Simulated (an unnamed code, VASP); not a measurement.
**Two plane-wave programs on LuTeBr**

```
Lu Te Br
1.0
     4.13364    0.00000    0.00000
    -2.06682    3.57984    0.00000
     0.00000    0.00000   32.00000
Lu Te Br
1 1 1
Direct
  0.00000 0.00000 0.50079
  0.33333 0.66667 0.55255
  0.66667 0.33333 0.44665
```

The cell was built by a generator and needn't be a form met in nature.

Alike in both runs: functional PBE; dispersion D3(BJ); k mesh 9 × 9 × 1; occupations gaussian, width 0.02 eV; no spin polarisation.

The unnamed code relaxed the structure, and its values are those at the end. VASP's run is a single point on that final structure, the one shown.

|  | VASP | unnamed code |
| --- | --- | --- |
| version | VASP 6.6.1 | unnamed code |
| potentials or method | VASP PAW PBE potentials, release 64 (Lu, Te, Br) | scalar-relativistic, plane waves, PAW |
| plane-wave cutoff (eV) | 520 | 420 |
| valence electrons in the cell | 38 | 48 |

```tsv
	VASP	unnamed code	unnamed code less VASP
gap on the k mesh at the Fermi level (eV)	1.75	1.75	+0.002
least direct gap on the mesh (eV)	2.28	2.29	+0.003
rms of the force components (eV/Å)	0.016	0.001	-0.0146
```

With one functional, cell and mesh, what is left measures potentials, basis and numerics. The two sets of potentials don't hold the same shells in valence. The unnamed code warned: «xc_potential_rough_in_thin_density».

Caveats: spin-orbit coupling is left out, which moves the levels of the heavy elements. PBE gaps usually lie below the measured ones, often by a third to a half.

Time and hardware:

|  | unnamed code | VASP |
| --- | --- | --- |
| wall time | 46 s | not given |
| run on | 2 threads | 1 core |
| processor | Arm Neoverse V2 | Intel Xeon 6975P-C (Granite Rapids) |
| launch command | `dft run input.yaml --threads 2 --pin off --max-ram 4096MiB --backend cpu --events-out ev --progress --plain --runs-dir out` | `mpirun -np 1 vasp_std > vasp.out` |

Each run was timed once on a shared host, so it is rough. The unnamed code's time covers its whole relaxation, of 4 steps. The unnamed code was a development build. These times show the scale of the cost.
